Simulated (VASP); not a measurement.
These are PBEsol GGA, VASP's PBE PAW potentials (set 64) (plane waves; VASP) values and carry that method's errors.

The input files of a VASP run:

**INCAR**
```
ALGO = Normal
EDIFF = 1E-6
EDIFFG = -0.005
ENCUT = 620
GGA = PS
IBRION = 2
ISIF = 4
ISMEAR = 0
LASPH = .TRUE.
LCHARG = .FALSE.
LMAXMIX = 6
LREAL = .FALSE.
LWAVE = .FALSE.
NELM = 100
NSW = 40
PREC = Accurate
SIGMA = 0.05
SYSTEM = La2O3
```

File POSCAR:
```
La2O3
1.0
  1.9712295245  -3.4142696004   0.0000000000
  1.9712295245   3.4142696004   0.0000000000
  0.0000000000   0.0000000000   6.1012469028
La O
2 3
Cart
  1.9712295245   1.1380921430   1.4976712676
  1.9712295245  -1.1380921430   4.6035756352
  0.0000000000   0.0000000000   0.0000000000
  1.9712295245   1.1380921430   3.9397210999
  1.9712295245  -1.1380921430   2.1615258029
```

File KPOINTS:
```
K-points
0
G
 7 7 4
0 0 0
```

POTCAR, in this order: La O (PBE.64 set). Program: vasp_std.

Output of the run:

**OUTCAR**
```
 ion  position               nearest neighbor table
   1  0.333  0.667  0.245-   5 2.37   5 2.37   5 2.37   4 2.44   3 2.72   3 2.72   3 2.72
   2  0.667  0.333  0.755-   4 2.37   4 2.37   4 2.37   5 2.44   3 2.72   3 2.72   3 2.72
   3  0.000  0.000  0.000-   1 2.72   2 2.72   2 2.72   1 2.72   2 2.72   1 2.72
   4  0.333  0.667  0.646-   2 2.37   2 2.37   2 2.37   1 2.44
   5  0.667  0.333  0.354-   1 2.37   1 2.37   1 2.37   2 2.44
  LATTYP: Found a hexagonal cell.
 ALAT       =     3.9424589716
 C/A-ratio  =     1.5475739752
 Subroutine PRICEL returns:
 Original cell was already a primitive cell.
 Subroutine GETGRP returns: Found 12 space group operations
The static configuration has the point symmetry D_3d.
The dynamic configuration has the point symmetry D_3d.
 Subroutine INISYM returns: Found 12 space group operations
 Subroutine IBZKPT returns following result:
 Found     28 irreducible k-points:

 Following reciprocal coordinates:
            Coordinates               Weight
  0.000000  0.000000  0.000000      1.000000
  0.142857  0.000000  0.000000      6.000000
  0.285714  0.000000  0.000000      6.000000
  0.428571  0.000000  0.000000      6.000000
  0.142857  0.142857  0.000000      6.000000
  0.285714  0.142857  0.000000     12.000000
  0.428571  0.142857  0.000000      6.000000
  0.285714  0.285714  0.000000      6.000000
  0.000000  0.000000  0.250000      2.000000
  0.142857  0.000000  0.250000      6.000000
  0.000000  0.142857  0.250000      6.000000
  0.285714  0.000000  0.250000      6.000000
  0.000000  0.285714  0.250000      6.000000
  0.428571  0.000000  0.250000      6.000000
  0.000000  0.428571  0.250000      6.000000
  0.142857  0.142857  0.250000     12.000000
  0.285714  0.142857  0.250000     12.000000
 -0.142857  0.428571  0.250000     12.000000
  0.428571  0.142857  0.250000     12.000000
  0.285714  0.285714  0.250000     12.000000
  0.000000  0.000000  0.500000      1.000000
  0.142857  0.000000  0.500000      6.000000
  0.285714  0.000000  0.500000      6.000000
  0.428571  0.000000  0.500000      6.000000
  0.142857  0.142857  0.500000      6.000000
  0.285714  0.142857  0.500000     12.000000
  0.428571  0.142857  0.500000      6.000000
  0.285714  0.285714  0.500000      6.000000
   k-points           NKPTS =     28   k-points in BZ     NKDIM =     28   number of bands    NBANDS=     24
   number of dos      NEDOS =    301   number of ions     NIONS =      5
   total plane-waves  NPLWV =  51200
   dimension x,y,z NGX =    32 NGY =   32 NGZ =   50
   dimension x,y,z NGXF=    64 NGYF=   64 NGZF=  100
   ions per type =               2   3
   PREC   = accura    normal or accurate (medium, high low for compatibility)
   ISTART =      0    job   : 0-new  1-cont  2-samecut
   ICHARG =      2    charge: 1-file 2-atom 10-const
   ISPIN  =      1    spin polarized calculation?
   LNONCOLLINEAR =      F non collinear calculations
   LSORBIT =      F    spin-orbit coupling
   INIWAV =      1    electr: 0-lowe 1-rand  2-diag
   ENCUT  =  620.0 eV  45.57 Ry    6.75 a.u.   8.00  8.00 12.39*2*pi/ulx,y,z
   NELM   =    100;   NELMIN=  2; NELMDL= -5     # of ELM steps
   EDIFF  = 0.1E-05   stopping-criterion for ELM
   LREAL  =      F    real-space projection
   NLSPLINE    = F    spline interpolate recip. space projectors
   LMAXMIX     =    6 max onsite mixed and CHGCAR
   VOSKOWN=      0    Vosko Wilk Nusair interpolation
   EDIFFG = -.5E-02   stopping-criterion for IOM
   NSW    =     40    number of steps for IOM
   NBLOCK =      1;   KBLOCK =     40    inner block; outer block
   IBRION =      2    ionic relax: 0-MD 1-quasi-New 2-CG
   NFREE  =      1    steps in history (QN), initial steepest desc. (CG)
   ISIF   =      4    stress and relaxation
   ISYM   =      2    0-nonsym 1-usesym 2-fastsym
...
```

### OSZICAR
```
       N       E                     dE             d eps       ncg     rms          rms(c)
DAV:   1     0.491822927110E+03    0.49182E+03   -0.17568E+04  1344   0.292E+03
DAV:   2     0.939375395876E+02   -0.39789E+03   -0.39239E+03  1992   0.423E+02
DAV:   3    -0.294264291622E+02   -0.12336E+03   -0.12195E+03  2560   0.230E+02
DAV:   4    -0.477611901441E+02   -0.18335E+02   -0.18327E+02  2408   0.932E+01
DAV:   5    -0.487841311654E+02   -0.10229E+01   -0.10225E+01  2576   0.254E+01    0.138E+01
DAV:   6    -0.438712011744E+02    0.49129E+01   -0.45120E+01  2080   0.412E+01    0.747E+00
DAV:   7    -0.437424098875E+02    0.12879E+00   -0.48636E+00  2536   0.230E+01    0.345E+00
DAV:   8    -0.436938174756E+02    0.48592E-01   -0.47123E-01  2360   0.602E+00    0.122E+00
DAV:   9    -0.436862471071E+02    0.75704E-02   -0.74339E-02  2536   0.240E+00    0.377E-01
DAV:  10    -0.436876610330E+02   -0.14139E-02   -0.27188E-02  2168   0.119E+00    0.179E-01
DAV:  11    -0.436885494107E+02   -0.88838E-03   -0.90930E-03  2544   0.789E-01    0.146E-01
DAV:  12    -0.436886195820E+02   -0.70171E-04   -0.21209E-03  2480   0.350E-01    0.714E-02
DAV:  13    -0.436886209876E+02   -0.14056E-05   -0.10762E-03  2496   0.232E-01    0.245E-02
DAV:  14    -0.436886388487E+02   -0.17861E-04   -0.13290E-04  2616   0.103E-01    0.958E-03
DAV:  15    -0.436886424735E+02   -0.36248E-05   -0.19606E-05  2656   0.329E-02    0.775E-03
DAV:  16    -0.436886432099E+02   -0.73636E-06   -0.20582E-05  2424   0.338E-02    0.242E-03
DAV:  17    -0.436886433281E+02   -0.11821E-06   -0.86783E-07  1328   0.127E-02
   1 F= -.43688643E+02 E0= -.43688643E+02  d E =-.436886E+02
       N       E                     dE             d eps       ncg     rms          rms(c)
DAV:   1    -0.436915701165E+02   -0.29269E-02   -0.80429E-01  2224   0.103E+01    0.333E-01
DAV:   2    -0.436932114048E+02   -0.16413E-02   -0.44571E-02  2240   0.159E+00    0.211E-01
DAV:   3    -0.436925130051E+02    0.69840E-03   -0.39651E-03  2592   0.643E-01    0.107E-01
DAV:   4    -0.436923277697E+02    0.18524E-03   -0.93998E-04  2656   0.310E-01    0.454E-02
DAV:   5    -0.436923122583E+02    0.15511E-04   -0.35625E-04  2544   0.136E-01    0.183E-02
DAV:   6    -0.436923112160E+02    0.10423E-05   -0.35810E-05  2144   0.535E-02    0.108E-02
DAV:   7    -0.436923132647E+02   -0.20487E-05   -0.30875E-05  2256   0.392E-02    0.939E-03
DAV:   8    -0.436923117696E+02    0.14950E-05   -0.11169E-05  2048   0.253E-02    0.189E-03
DAV:   9    -0.436923118437E+02   -0.74122E-07   -0.11429E-06  1120   0.115E-02
   2 F= -.43692312E+02 E0= -.43692312E+02  d E =-.366852E-02
       N       E                     dE             d eps       ncg     rms          rms(c)
DAV:   1    -0.436923561884E+02   -0.44419E-04   -0.17236E-02  2240   0.149E+00    0.488E-02
DAV:   2    -0.436923901970E+02   -0.34009E-04   -0.92990E-04  2240   0.230E-01    0.308E-02
DAV:   3    -0.436923755087E+02    0.14688E-04   -0.85503E-05  2584   0.958E-02    0.155E-02
DAV:   4    -0.436923717740E+02    0.37346E-05   -0.18555E-05  2640   0.442E-02    0.654E-03
DAV:   5    -0.436923714300E+02    0.34408E-06   -0.67818E-06  1736   0.198E-02
   3 F= -.43692371E+02 E0= -.43692371E+02  d E =-.372810E-02
       N       E                     dE             d eps       ncg     rms          rms(c)
DAV:   1    -0.436936203761E+02   -0.12486E-02   -0.15587E-01  1912   0.630E+00    0.207E-01
DAV:   2    -0.436934691509E+02    0.15123E-03   -0.95833E-03  2376   0.112E+00    0.124E-01
DAV:   3    -0.436930298738E+02    0.43928E-03   -0.16065E-03  2648   0.463E-01    0.254E-02
DAV:   4    -0.436930295355E+02    0.33830E-06   -0.89222E-05  2224   0.824E-02    0.148E-02
DAV:   5    -0.436930292414E+02    0.29401E-06   -0.74979E-06  1896   0.258E-02
   4 F= -.43693029E+02 E0= -.43693029E+02  d E =-.657811E-03
       N       E                     dE             d eps       ncg     rms          rms(c)
DAV:   1    -0.436941566672E+02   -0.11271E-02   -0.22544E-01  1912   0.756E+00    0.248E-01
DAV:   2    -0.436939444335E+02    0.21223E-03   -0.13920E-02  2392   0.135E+00    0.149E-01
DAV:   3    -0.436933028623E+02    0.64157E-03   -0.22678E-03  2640   0.556E-01    0.309E-02
DAV:   4    -0.436933021244E+02    0.73791E-06   -0.13081E-04  2232   0.995E-02    0.180E-02
DAV:   5    -0.436933017951E+02    0.32934E-06   -0.11509E-05  2064   0.314E-02    0.858E-03
DAV:   6    -0.436933015902E+02    0.20486E-06   -0.41858E-06  1336   0.236E-02
   5 F= -.43693302E+02 E0= -.43693302E+02  d E =-.930160E-03
       N       E                     dE             d eps       ncg     rms          rms(c)
DAV:   1    -0.436932252637E+02    0.76531E-04   -0.47571E-02  1784   0.155E+00    0.344E-02
DAV:   2    -0.436934076486E+02   -0.18238E-03   -0.19810E-03  2040   0.491E-01    0.206E-02
DAV:   3    -0.436934013682E+02    0.62804E-05   -0.73136E-05  2384   0.828E-02    0.138E-02
DAV:   4    -0.436933939474E+02    0.74208E-05   -0.41684E-05  2336   0.533E-02    0.376E-03
DAV:   5    -0.436933942618E+02   -0.31441E-06   -0.74966E-06  1928   0.243E-02
   6 F= -.43693394E+02 E0= -.43693394E+02  d E =-.926716E-04
       N       E                     dE             d eps       ncg     rms          rms(c)
DAV:   1    -0.436932521709E+02    0.14178E-03   -0.48464E-02  1784   0.157E+00    0.351E-02
DAV:   2    -0.436934374544E+02   -0.18528E-03   -0.20162E-03  2008   0.499E-01    0.206E-02
DAV:   3    -0.436934312621E+02    0.61923E-05   -0.76065E-05  2384   0.827E-02    0.135E-02
DAV:   4    -0.436934239911E+02    0.72710E-05   -0.37915E-05  2352   0.511E-02    0.331E-03
DAV:   5    -0.436934243928E+02   -0.40173E-06   -0.64022E-06  1936   0.221E-02
   7 F= -.43693424E+02 E0= -.43693424E+02  d E =-.122803E-03
       N       E                     dE             d eps       ncg     rms          rms(c)
DAV:   1    -0.436934179922E+02    0.59988E-05   -0.17823E-03  1888   0.344E-01    0.112E-02
DAV:   2    -0.436934277488E+02   -0.97566E-05   -0.11789E-04  2152   0.831E-02    0.876E-03
DAV:   3    -0.436934271216E+02    0.62723E-06   -0.80630E-06  2056   0.311E-02
   8 F= -.43693427E+02 E0= -.43693427E+02  d E =-.272878E-05
       N       E                     dE             d eps       ncg     rms          rms(c)
DAV:   1    -0.436934263522E+02    0.13966E-05   -0.26568E-04  1936   0.134E-01    0.386E-03
DAV:   2    -0.436934281251E+02   -0.17729E-05   -0.20468E-05  2112   0.338E-02    0.392E-03
DAV:   3    -0.436934278775E+02    0.24766E-06   -0.74340E-07   872   0.126E-02
   9 F= -.43693428E+02 E0= -.43693428E+02  d E =-.348467E-05
```

### OUTCAR
```
------------------------ aborting loop because EDIFF is reached ----------------------------------------
  FORCE on cell =-STRESS in cart. coord.  units (eV):
  Direction    XX          YY          ZZ          XY          YZ          ZX
  --------------------------------------------------------------------------------------
  Total       -1.7819217     -1.7819216     -1.7754675      0.0000000      0.0000000      0.0000000
  in kB      -34.7628680    -34.7628667    -34.6369555      0.0000000      0.0000000      0.0000000
  external PRESSURE =     -34.7208967 kB  Pullay stress =       0.0000000 kB
  volume of cell :       82.13
      direct lattice vectors                 reciprocal lattice vectors
     1.963205208 -3.400371100  0.000000000     0.254685551 -0.147042774  0.000000000
     1.963205208  3.400371100 -0.000000000     0.254685551  0.147042774  0.000000000
    -0.000000000 -0.000000000  6.151224715    -0.000000000  0.000000000  0.162569252
 POSITION                                       TOTAL-FORCE (eV/Angst)
 -----------------------------------------------------------------------------------
      1.96321      1.13346      1.52359        -0.000000     -0.000000      0.001001
      1.96321     -1.13346      4.62763        -0.000000      0.000000     -0.001001
      1.96321     -3.40037      0.00000        -0.000000      0.000000     -0.000000
      1.96321      1.13346      3.96571         0.000000     -0.000000      0.001061
      1.96321     -1.13346      2.18551        -0.000000      0.000000     -0.001061
 -----------------------------------------------------------------------------------
    total drift:                                0.000000     -0.000000      0.000000
  FREE ENERGIE OF THE ION-ELECTRON SYSTEM (eV)
  ---------------------------------------------------
  free  energy   TOTEN  =       -43.6934278775 eV

  energy  without entropy=      -43.6934278775  energy(sigma->0) =      -43.69342788

 reached required accuracy - stopping structural energy minimisation
```
(Selected blocks of OUTCAR.)

**CONTCAR**
```
La2O3
   1.00000000000000
     1.9632052080149871   -3.4003710998680297    0.0000000000000000
     1.9632052080149871    3.4003710998680297   -0.0000000000000000
    -0.0000000000000000   -0.0000000000000000    6.1512247147913373
  La              O
     2     3
Direct
     0.3333330000000032    0.6666669999999968    0.2476893333951398
     0.6666669999999968    0.3333330000000032    0.7523106666048602
     1.0000000000000000    0.0000000000000000    0.0000000000000000
     0.3333330000000032    0.6666669999999968    0.6447031141583969
     0.6666669999999968    0.3333330000000032    0.3552968858416031
```

The compound is La2O3 in the a-type structure. This cell is one point of a volume scan, at 1.03 of the reference volume. Symmetry was kept, so distortions that lower it aren't found.
